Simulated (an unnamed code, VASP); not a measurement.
ZrInBr3: VASP beside the unnamed code

```
Zr In Br
1.0
     4.98878    0.00000    0.00000
     0.00000    4.98878    0.00000
     0.00000    0.00000    4.98878
Zr In Br
1 1 3
Direct
  0.00000 0.00000 0.00000
  0.50000 0.50000 0.50000
  0.00000 0.50000 0.50000
  0.50000 0.00000 0.50000
  0.50000 0.50000 0.00000
```

Change from the starting cell: species swapped into the RbHgF3 type (Pm-3m, No. 221).

Alike in both runs: task relaxation of cell and atoms; functional PBE; k mesh 4 × 4 × 4; occupations gaussian, width 0.1 eV; no spin polarisation.

```csv
,VASP,unnamed code
version,VASP 6.6.1,unnamed code
potentials or method,"VASP PAW PBE potentials, release 64 (Zr_sv, In_d, Br)","scalar-relativistic, plane waves, PAW"
plane-wave cutoff (eV),600,420
valence electrons in the cell,46,46
```

VASP gave:

```
gap on the k mesh at the Fermi level, each at its own relaxed structure (eV) : none
relaxed volume (Å³/atom)                                                     : 34.75
relaxed cell length with the largest relative difference (Å)                 : 5.580
energy change over the relaxation (meV/atom)                                 : -348
```

Q: Which values does the unnamed code return?

A: gap on the k mesh at the Fermi level, each at its own relaxed structure (eV): none; relaxed volume (Å³/atom): 34.23; relaxed cell length with the largest relative difference (Å): 5.552; energy change over the relaxation (meV/atom): -346.

A gap of «none» marks a metal or a gap that the smearing closes.

Caveats: the volume moved by over 15 % (VASP); the bands computed are all filled at some k points, so no gap is given.

How long it took:

- unnamed code: 40 s of wall time on 1 thread of an Arm Neoverse N1, started by `dft run input.yaml --threads 1 --pin off --max-ram 2048MiB --backend cpu --events-out ev --progress --plain --runs-dir out`.

Each run was timed once on a host shared with other jobs, which can slow it. The unnamed code's time covers its whole relaxation, of 6 steps. The unnamed code was a development build.
